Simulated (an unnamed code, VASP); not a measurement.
**Cross-check of TiSe2 between VASP and the unnamed code**

One calculation is typed for both programs; each brings its own data sets. How far apart do they land? The cell is taken from a series of runs on this material, whose earlier steps may have relaxed, scaled, displaced or heated it; both programs get it as it stands.

Program: the unnamed code. Level of theory: plane waves, with VASP 6.6.1 beside it; PBEsol. Results are calculated unless marked as measured.

### Step 1. Starting point

The cell holds 3 atoms: 1 Ti and 2 Se. Cell: a = 3.639 Å, b = 3.510 Å, c = 29.927 Å, α = 90.0°, β = 90.0°, γ = 121.2°. Vacuum lies along c.

### Step 2. VASP: zone-centre phonons, PBEsol

Second derivatives magnify differences that forces hide, and they need a tight electronic threshold.

Lines of VASP's logs that name or quote its potential files are left out.

Contents of INCAR:

```
SYSTEM = TiSe2
PREC = Accurate
ENCUT = 500
EDIFF = 1E-08
NELM = 120
ISMEAR = 1
SIGMA = 0.2
LREAL = .FALSE.
ALGO = Normal
GGA = PS
NBANDS = 18
LASPH = .TRUE.
LORBIT = 11
LWAVE = .FALSE.
LCHARG = .FALSE.
ISIF = 2
IBRION = 8
GGA_COMPAT = .FALSE.
NELMDL = -8
KPAR = 2
```

Contents of POSCAR:

```
TiSe2
1.0
    3.6393211195      0.0000000000      0.0000000000
   -1.8196605598      3.0016614687      0.0000000000
    0.0000000000      0.0000000000     29.9272000000
Ti Se
1 2
Direct
    0.0000000000      0.0000000000      0.3341441899
    0.3369076671      0.6738153342      0.3847166361
    0.6630923329      0.3261846658      0.2835717437
```

Contents of KPOINTS:

```
Automatic mesh
0
Gamma
15 15 1
0 0 0
```

PAW data sets: Ti_sv and Se (PBE family, release 64).

On the command line:

```sh
> mpirun -np 2 vasp_std
```

Numbers of over 12 decimals in the logs are rounded to 6 here.

What it wrote:

```text
[banner, memory and clock lines left out]
running    2 mpi-ranks, on    1 nodes
 distrk:  each k-point on    1 cores,    2 groups
 distr:  one band on    1 cores,    1 groups

 POSCAR found type information on POSCAR TiSe
 POSCAR found :  2 types and       3 ions
|                                                                             |
|               ----> ADVICE to this user running VASP <----                  |
|                                                                             |
|     You enforced a specific xc type in the INCAR file but a different       |
|     [... a line on the potential file left out ...]
|     I HOPE YOU KNOW WHAT YOU ARE DOING!                                     |
|                                                                             |

 LDA part: xc-table for (Slater+PW92), standard interpolation
 POSCAR, INCAR and KPOINTS ok, starting setup
 FFT: planning ... GRIDC
 FFT: planning ... GRID_SOFT
 FFT: planning ... GRID
 WAVECAR not read
 entering main loop
       N       E                     dE             d eps       ncg     rms          rms(c)
DAV:   1     0.165247963290E+03    0.16525E+03   -0.10267E+04  2816   0.957E+02
DAV:   2     0.209516968657E+01   -0.16315E+03   -0.15942E+03  3108   0.233E+02
DAV:   3    -0.214787053760E+02   -0.23574E+02   -0.23465E+02  4004   0.822E+01
DAV:   4    -0.225131338332E+02   -0.10344E+01   -0.10318E+01  3188   0.168E+01
DAV:   5    -0.225979078083E+02   -0.84774E-01   -0.84750E-01  3552   0.362E+00
DAV:   6    -0.225987748823E+02   -0.86707E-03   -0.86703E-03  3334   0.455E-01
DAV:   7    -0.225987981446E+02   -0.23262E-04   -0.23262E-04  3490   0.663E-02
DAV:   8    -0.225987983530E+02   -0.20842E-06   -0.20820E-06  3438   0.728E-03    0.125E+01
DAV:   9    -0.208145838693E+02    0.17842E+01   -0.32007E+01  2760   0.442E+01    0.114E+01
DAV:  10    -0.199363970196E+02    0.87819E+00   -0.27887E+01  3092   0.361E+01    0.578E+00
DAV:  11    -0.193502590383E+02    0.58614E+00   -0.38356E+00  2496   0.157E+01    0.155E+00
DAV:  12    -0.193364860828E+02    0.13773E-01   -0.13494E-01  2620   0.296E+00    0.888E-01
DAV:  13    -0.193284299950E+02    0.80561E-02   -0.31349E-02  2958   0.125E+00    0.323E-01
DAV:  14    -0.193273100244E+02    0.11200E-02   -0.24559E-03  3070   0.409E-01    0.113E-01
[...]
DAV:  25    -0.193278097693E+02   -0.21068E-05   -0.53644E-08  2740   0.156E-03    0.531E-04
DAV:  26    -0.193278135216E+02   -0.37522E-05   -0.12134E-07  2584   0.104E-03    0.375E-04
DAV:  27    -0.193278145798E+02   -0.10583E-05   -0.22842E-08  2544   0.918E-04    0.120E-04
DAV:  28    -0.193278150486E+02   -0.46874E-06   -0.36872E-09  2174   0.284E-04    0.159E-04
DAV:  29    -0.193278151279E+02   -0.79344E-07    0.64183E-10  1886   0.120E-04    0.993E-05
DAV:  30    -0.193278151814E+02   -0.53504E-07    0.25541E-10  1634   0.186E-04    0.193E-05
DAV:  31    -0.193278151948E+02   -0.13350E-07    0.95111E-10  1548   0.671E-05    0.171E-05
DAV:  32    -0.193278151976E+02   -0.28599E-08    0.10335E-09  1438   0.327E-05
   1 F= -.19327815E+02 E0= -.19328463E+02  d E =0.194403E-02
 Linear response reoptimize wavefunctions to high precision
DAV:   1    -0.193278151992E+02   -0.15366E-08    0.10488E-09  1780   0.198E-05
DAV:   2    -0.193278151992E+02   -0.72760E-11    0.10622E-09  1530   0.707E-06
DAV:   3    -0.193278151991E+02    0.27285E-10    0.10638E-09  1470   0.320E-06
 Linear response DOF=           6
 Linear response progress:
  Degree of freedom:   1/  6
       N       E                     dE             d eps       ncg     rms          rms(c)
RMM:   1    -0.718818116358E+00   -0.71882E+00    0.13538E+01  2326   0.132E+02
RMM:   2    -0.691125714516E+00    0.27692E-01   -0.33602E-01  3974   0.470E+00    0.231E-01
RMM:   3    -0.688312188781E+00    0.28135E-02   -0.23456E-02  4522   0.100E+00    0.120E-01
RMM:   4    -0.688198402692E+00    0.11379E-03   -0.14971E-02  5356   0.485E-01    0.341E-02
[...]
RMM:  15    -0.681242893052E+00   -0.82759E-06   -0.60428E-06  6021   0.166E-03    0.146E-05
RMM:  16    -0.681242028727E+00    0.86433E-06   -0.56443E-06  5922   0.144E-03    0.350E-05
RMM:  17    -0.681242397083E+00   -0.36836E-06   -0.50370E-06  6093   0.126E-03    0.290E-05
RMM:  18    -0.681242577267E+00   -0.18018E-06   -0.46441E-06  6159   0.113E-03    0.285E-05
RMM:  19    -0.681242575364E+00    0.19029E-08   -0.41935E-06  5388   0.104E-03    0.236E-05
RMM:  20    -0.681243181133E+00   -0.60577E-06   -0.38138E-06  5335   0.969E-04    0.674E-06
RMM:  21    -0.681243326974E+00   -0.14584E-06   -0.35069E-06  5964   0.888E-04    0.905E-06
RMM:  22    -0.681243342655E+00   -0.15681E-07   -0.32248E-06  5839   0.829E-04    0.116E-05
RMM:  23    -0.681243413520E+00   -0.70864E-07   -0.28827E-06  5913   0.779E-04    0.182E-05
RMM:  24    -0.681243487673E+00   -0.74154E-07   -0.27245E-06  5311   0.736E-04    0.189E-05
RMM:  25    -0.681243476985E+00    0.10689E-07   -0.25116E-06  5377   0.700E-04    0.165E-05
RMM:  26    -0.681243504504E+00   -0.27519E-07   -0.22946E-06  5616   0.659E-04    0.179E-05
 first order change of Fermi-energy   0.10182E-01
 force on displaced ion       1 direction 2 :   0.000  -2.230  -0.985
 Linear response progress:
  Degree of freedom:   3/  6
       N       E                     dE             d eps       ncg     rms          rms(c)
[...]
RMM:  16    -0.776951764772E+00   -0.11447E-05   -0.54633E-06  5445   0.321E-03    0.325E-04
RMM:  17    -0.776950900494E+00    0.86428E-06   -0.39911E-06  5616   0.274E-03    0.380E-04
RMM:  18    -0.776951223959E+00   -0.32347E-06   -0.39652E-06  5597   0.239E-03    0.416E-04
RMM:  19    -0.776951342590E+00   -0.11863E-06   -0.26796E-06  5969   0.209E-03    0.457E-04
RMM:  20    -0.776951351206E+00   -0.86169E-08   -0.26951E-06  6073   0.186E-03    0.494E-04
RMM:  21    -0.776951409111E+00   -0.57905E-07   -0.26419E-06  5863   0.168E-03    0.526E-04
RMM:  22    -0.776951034120E+00    0.37499E-06   -0.27866E-06  5286   0.155E-03    0.547E-04
 first order change of Fermi-energy   0.58513E-03
 force on displaced ion       1 direction 3 :   0.000  -0.980 -11.377
 Linear response progress:
  Degree of freedom:   4/  6
       N       E                     dE             d eps       ncg     rms          rms(c)
RMM:   1    -0.821899337771E-01   -0.82190E-01   -0.93612E-03 10075   0.149E+00
RMM:   2    -0.766735322881E-01    0.55164E-02   -0.50746E-03  7949   0.390E-01    0.771E-02
RMM:   3    -0.770223127906E-01   -0.34878E-03   -0.12965E-03  9360   0.144E-01    0.449E-02
RMM:   4    -0.774426344476E-01   -0.42032E-03   -0.31200E-04  9211   0.835E-02    0.875E-03
RMM:   5    -0.774193142830E-01    0.23320E-04   -0.98637E-05  9959   0.385E-02    0.574E-03
RMM:   6    -0.774240549716E-01   -0.47407E-05   -0.18739E-05  9733   0.185E-02    0.343E-03
RMM:   7    -0.774303551575E-01   -0.63002E-05   -0.42876E-06  9735   0.958E-03    0.230E-03
RMM:   8    -0.774358115051E-01   -0.54563E-05   -0.20043E-06 10137   0.508E-03    0.784E-04
RMM:   9    -0.774372554859E-01   -0.14440E-05    0.33602E-07 10788   0.253E-03    0.256E-04
RMM:  10    -0.774379366873E-01   -0.68120E-06   -0.28848E-07 10953   0.122E-03    0.108E-04
RMM:  11    -0.774382132417E-01   -0.27655E-06    0.34990E-07 11049   0.662E-04    0.305E-05
RMM:  12    -0.774380376320E-01    0.17561E-06   -0.28838E-07 11032   0.382E-04    0.218E-05
RMM:  13    -0.774380633090E-01   -0.25677E-07   -0.18554E-07 11078   0.235E-04    0.890E-06
RMM:  14    -0.774380592081E-01    0.41009E-08   -0.38871E-08 11204   0.154E-04    0.700E-06
 first order change of Fermi-energy  -0.11044E-02
 force on displaced ion       2 direction 1 :  -3.321   0.005   0.001
 Linear response progress:
  Degree of freedom:   5/  6
       N       E                     dE             d eps       ncg     rms          rms(c)
RMM:   1    -0.810207442797E-01   -0.81021E-01   -0.13642E-02  5698   0.150E+00
RMM:   2    -0.754135604476E-01    0.56072E-02   -0.51285E-03  4532   0.387E-01    0.758E-02
RMM:   3    -0.757540055144E-01   -0.34045E-03   -0.13419E-03  5190   0.145E-01    0.453E-02
RMM:   4    -0.761304999566E-01   -0.37649E-03   -0.33325E-04  4928   0.981E-02    0.327E-02
RMM:   5    -0.761752188346E-01   -0.44719E-04   -0.95732E-05  5100   0.596E-02    0.761E-03
RMM:   6    -0.761564813616E-01    0.18737E-04   -0.29211E-05  5858   0.257E-02    0.369E-03
RMM:   7    -0.761595188703E-01   -0.30375E-05   -0.53750E-06  5862   0.108E-02    0.950E-04
RMM:   8    -0.761642001806E-01   -0.46813E-05   -0.94460E-07  6194   0.465E-03    0.592E-04
RMM:   9    -0.761659306220E-01   -0.17304E-05    0.10222E-07  6030   0.232E-03    0.249E-04
RMM:  10    -0.761669127106E-01   -0.98209E-06    0.15655E-06  6200   0.127E-03    0.691E-05
RMM:  11    -0.761664785788E-01    0.43413E-06    0.19595E-07  6152   0.684E-04    0.452E-05
RMM:  12    -0.761666194930E-01   -0.14091E-06   -0.34075E-07  6261   0.399E-04    0.159E-05
RMM:  13    -0.761666039954E-01    0.15498E-07   -0.83730E-08  6255   0.232E-04    0.123E-05
RMM:  14    -0.761665732158E-01    0.30780E-07   -0.90014E-08  6154   0.146E-04    0.481E-06
RMM:  15    -0.761665905893E-01   -0.17373E-07   -0.81277E-08  6244   0.984E-05    0.476E-06
RMM:  16    -0.761666185758E-01   -0.27986E-07    0.15837E-08  5947   0.751E-05    0.264E-06
RMM:  17    -0.761666102692E-01    0.83065E-08    0.14499E-08  6074   0.597E-05    0.163E-06
 first order change of Fermi-energy  -0.53607E-01
 force on displaced ion       2 direction 2 :   0.000  -3.354  -0.437
 Linear response progress:
  Degree of freedom:   6/  6
       N       E                     dE             d eps       ncg     rms          rms(c)
RMM:   1    -0.128384525535E+00   -0.12838E+00   -0.98283E-04  5741   0.158E+00
RMM:   2    -0.121732637645E+00    0.66519E-02   -0.50566E-03  4654   0.394E-01    0.119E-01
RMM:   3    -0.121937384539E+00   -0.20475E-03   -0.94821E-04  4675   0.199E-01    0.113E-01
RMM:   4    -0.121929325558E+00    0.80590E-05   -0.43299E-04  4795   0.145E-01    0.541E-02
RMM:   5    -0.122058861546E+00   -0.12954E-03   -0.16968E-04  5420   0.672E-02    0.149E-02
RMM:   6    -0.122056223216E+00    0.26383E-05   -0.46726E-05  5936   0.331E-02    0.105E-02
RMM:   7    -0.122037234460E+00    0.18989E-04   -0.10149E-05  5405   0.176E-02    0.324E-03
RMM:   8    -0.122038716359E+00   -0.14819E-05   -0.35997E-06  5891   0.886E-03    0.152E-03
RMM:   9    -0.122039791521E+00   -0.10752E-05   -0.14821E-06  5908   0.409E-03    0.124E-03
RMM:  10    -0.122040124410E+00   -0.33289E-06   -0.62724E-07  5325   0.356E-03    0.113E-03
RMM:  11    -0.122040198441E+00   -0.74030E-07    0.56009E-08  5593   0.208E-03    0.214E-04
RMM:  12    -0.122039905428E+00    0.29301E-06   -0.59312E-07  5799   0.103E-03    0.624E-05
RMM:  13    -0.122039789273E+00    0.11615E-06   -0.75173E-07  5987   0.597E-04    0.827E-05
RMM:  14    -0.122039802416E+00   -0.13143E-07   -0.42069E-08  6056   0.322E-04    0.451E-05
[...]
RMM:  22    -0.122039957578E+00    0.93367E-09    0.54831E-07  5844   0.590E-05    0.686E-07
RMM:  23    -0.122039956924E+00    0.65367E-09   -0.52813E-07  5635   0.575E-05    0.355E-07
RMM:  24    -0.122039957041E+00   -0.11723E-09    0.69011E-07  5171   0.566E-05    0.256E-07
RMM:  25    -0.122039956878E+00    0.16335E-09   -0.82502E-07  4668   0.561E-05    0.278E-07
RMM:  26    -0.122039957509E+00   -0.63077E-09    0.61539E-07  4286   0.558E-05    0.151E-07
RMM:  27    -0.122039957302E+00    0.20694E-09   -0.93354E-07  4039   0.557E-05    0.101E-07
RMM:  28    -0.122039957467E+00   -0.16540E-09    0.42159E-07  3686   0.556E-05    0.120E-07
RMM:  29    -0.122039957126E+00    0.34123E-09   -0.10824E-06  3574   0.556E-05    0.990E-08
 first order change of Fermi-energy  -0.17835E+00
 force on displaced ion       2 direction 3 :   0.000  -0.420  -8.022
 Linear response finished
```

Parts of OUTCAR (step 2):

```text
ion  position               nearest neighbor table
   1  0.000  0.000  0.334-   2 2.53   3 2.53   3 2.56   2 2.56   2 2.56   3 2.56
   2  0.337  0.674  0.385-   1 2.53   1 2.56   1 2.56
   3  0.663  0.326  0.284-   1 2.53   1 2.56   1 2.56

  LATTYP: Found a base centered orthorhombic cell.
 ALAT       =     3.6393211195
 B/A-ratio  =     1.6495721977
 C/A-ratio  =     8.2232919320

 Subroutine GETGRP returns: Found  4 space group operations
 (whereof  2 operations were pure point group operations)

The static configuration has the point symmetry C_1h.
 The point group associated with its full space group is C_2h.

 Found     64 irreducible k-points:

   k-points           NKPTS =     64   k-points in BZ     NKDIM =     64   number of bands    NBANDS=     18

   dimension x,y,z NGX =    28 NGY =   28 NGZ =  224
   dimension x,y,z NGXF=    56 NGYF=   56 NGZF=  448

   ENCUT  =  500.0 eV  36.75 Ry    6.06 a.u.   6.64  6.40 54.56*2*pi/ulx,y,z

   NELECT =      24.0000    total number of electrons

 k-points in reciprocal lattice and weights: Automatic mesh
   0.00000000  0.00000000  0.00000000       0.004
   0.06666667  0.00000000  0.00000000       0.018
   0.13333333  0.00000000  0.00000000       0.018
   0.20000000  0.00000000  0.00000000       0.018
   0.26666667  0.00000000  0.00000000       0.018
   0.33333333  0.00000000  0.00000000       0.018
   0.40000000  0.00000000  0.00000000       0.018
   0.46666667  0.00000000  0.00000000       0.018
   0.00000000  0.06666667  0.00000000       0.009
[...]
0.00000000  0.46666667  0.00000000       0.009
   0.06666667  0.46666667  0.00000000       0.009

 average (electrostatic) potential at core
       1 -84.8805       2 -61.1308       3 -61.1308

  Total       -1.9214828     -0.3572661      0.0663383      0.0000000      0.0034980     -0.0000000
  in kB       -9.4167039     -1.7508713      0.3251075      0.0000000      0.0171428     -0.0000000
  external PRESSURE =      -3.6141559 kB  Pullay stress =       0.0000000 kB

  energy-cutoff  :      500.00
  volume of cell :      326.93
      direct lattice vectors                 reciprocal lattice vectors
     3.639321119  0.000000000  0.000000000     0.274776522  0.166574414  0.000000000
    -1.819660560  3.001661469  0.000000000     0.000000000  0.333148828  0.000000000
     0.000000000  0.000000000 29.927200000     0.000000000  0.000000000  0.033414419

 POSITION                                       TOTAL-FORCE (eV/Angst)
 -----------------------------------------------------------------------------------
      0.00000      0.00000     10.00000         0.000000      0.000000      0.000000
     -0.00000      2.02257     11.51349        -0.000000      0.001021      0.026128
      1.81966      0.97910      8.48651         0.000000     -0.001021     -0.026128
 -----------------------------------------------------------------------------------
    total drift:                               -0.000000     -0.000001      0.000076

 Eigenvectors and eigenvalues of the dynamical matrix
 ----------------------------------------------------

   1 f  =    8.738929 THz    54.908311 2PiTHz  291.499296 cm-1    36.141290 meV
             X         Y         Z           dx          dy          dz
      0.000000  0.000000 10.000000     0.000000   -0.092575   -0.871124
     -0.000000  2.022566 11.513492    -0.000000    0.036284    0.339072
      1.819661  0.979096  8.486508    -0.000000    0.036284    0.339072

   2 f  =    5.670066 THz    35.626077 2PiTHz  189.133055 cm-1    23.449500 meV
             X         Y         Z           dx          dy          dz
      0.000000  0.000000 10.000000     0.000000    0.000000   -0.000000
     -0.000000  2.022566 11.513492    -0.000000    0.053251    0.705099
      1.819661  0.979096  8.486508     0.000000   -0.053251   -0.705099

   3 f  =    4.186991 THz    26.307638 2PiTHz  139.662973 cm-1    17.315994 meV
             X         Y         Z           dx          dy          dz
      0.000000  0.000000 10.000000     0.875627   -0.000000    0.000000
     -0.000000  2.022566 11.513492    -0.341525    0.000000   -0.000000
      1.819661  0.979096  8.486508    -0.341525    0.000000   -0.000000

   4 f  =    4.151239 THz    26.083003 2PiTHz  138.470423 cm-1    17.168137 meV
             X         Y         Z           dx          dy          dz
      0.000000  0.000000 10.000000    -0.000000    0.000000    0.000000
     -0.000000  2.022566 11.513492    -0.000000    0.705099   -0.053251
      1.819661  0.979096  8.486508     0.000000   -0.705099    0.053251

   5 f  =    4.058180 THz    25.498299 2PiTHz  135.366326 cm-1    16.783278 meV
             X         Y         Z           dx          dy          dz
      0.000000  0.000000 10.000000     0.000000   -0.000000    0.000000
     -0.000000  2.022566 11.513492    -0.707107   -0.000000    0.000000
      1.819661  0.979096  8.486508     0.707107    0.000000   -0.000000

   6 f  =    3.759696 THz    23.622865 2PiTHz  125.409948 cm-1    15.548845 meV
             X         Y         Z           dx          dy          dz
      0.000000  0.000000 10.000000    -0.000000   -0.871277    0.092804
     -0.000000  2.022566 11.513492     0.000000    0.338875   -0.035989
      1.819661  0.979096  8.486508     0.000000    0.338875   -0.035989

   7 f/i=    0.000038 THz     0.000236 2PiTHz    0.001255 cm-1     0.000156 meV
             X         Y         Z           dx          dy          dz
      0.000000  0.000000 10.000000    -0.000000    0.187878    0.444242
     -0.000000  2.022566 11.513492    -0.000000    0.241282    0.570490
      1.819661  0.979096  8.486508    -0.000000    0.241282    0.570490

   8 f/i=    0.003095 THz     0.019449 2PiTHz    0.103253 cm-1     0.012802 meV
             X         Y         Z           dx          dy          dz
      0.000000  0.000000 10.000000     0.482989    0.000000   -0.000000
     -0.000000  2.022566 11.513492     0.619161    0.000000   -0.000000
      1.819661  0.979096  8.486508     0.619161    0.000000   -0.000000

   9 f/i=    0.003351 THz     0.021055 2PiTHz    0.111777 cm-1     0.013859 meV
             X         Y         Z           dx          dy          dz
      0.000000  0.000000 10.000000    -0.000000    0.443856   -0.187559
     -0.000000  2.022566 11.513492    -0.000000    0.570640   -0.241406
      1.819661  0.979096  8.486508    -0.000000    0.570640   -0.241406

 ELASTIC MODULI CONTR FROM IONIC RELAXATION (kBar)
 Direction    XX          YY          ZZ          XY          YZ          ZX
 --------------------------------------------------------------------------------
 XX         -67.5917    -52.6054   -116.0106      0.0000     30.9664     -0.0000
 YY         -52.6054    -85.3223   -127.8666      0.0000    -48.7485      0.0000
 ZZ        -116.0106   -127.8666   -230.9318      0.0000     -8.5333      0.0000
 XY           0.0000      0.0000      0.0000     -9.8591      0.0000     32.5922
 YZ          30.9664    -48.7485     -8.5333      0.0000   -133.7665      0.0000
 ZX          -0.0000      0.0000      0.0000     32.5922      0.0000   -107.7436
 --------------------------------------------------------------------------------
```

This run has no spin polarisation, so a moment on Ti, if there is one, isn't seen.

(Part 1 of 2 ends here.)

[Lines on the potential files, build, host, timing and source positions are cut from VASP's logs without a mark.]

[Logs are printed without paths, hosts, clocks, repeated set-up lines and the standing remarks that a program may print on its own settings, such as how far it seeks lower states.]

[Hosts, paths, dates, database ids (printed as entryN), source tags and the programs' standing remarks are cut or masked in the printed files.]

[VASP runs that did not converge can be left out without a line of their own.]
